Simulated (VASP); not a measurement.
Calculation: r2SCAN meta-GGA, VASP's PBE PAW potentials (set 64) (plane waves; VASP). For the first row: Run with 400 eV cut-off, 13×13×13 Γ-centred mesh, tetrahedra with Blöchl corrections, potentials Nb_sv P.

```
system                                                    energy (eV/atom)
--------------------------------------------------------  ----------------
NbP (relaxed from the CsCl structure, space group Pm-3m)          -17.5914
Nb (bcc)                                                          -24.8458
P (black)                                                          -8.9796
```

The references are the elements' solids at the same level; no temperature or zero-point terms are added. The CsCl-type cell of NbP is hypothetical: the real compound crystallises in the tetragonal NbAs type.

### Question
What is the formation energy per atom of NbP in this hypothetical CsCl-type structure?

### Answer
The references average (1×(-24.8458) + 1×(-8.9796))/2 = -16.9127 eV, so the formation energy is -17.5914 − (-16.9127) = -0.679 eV/atom.
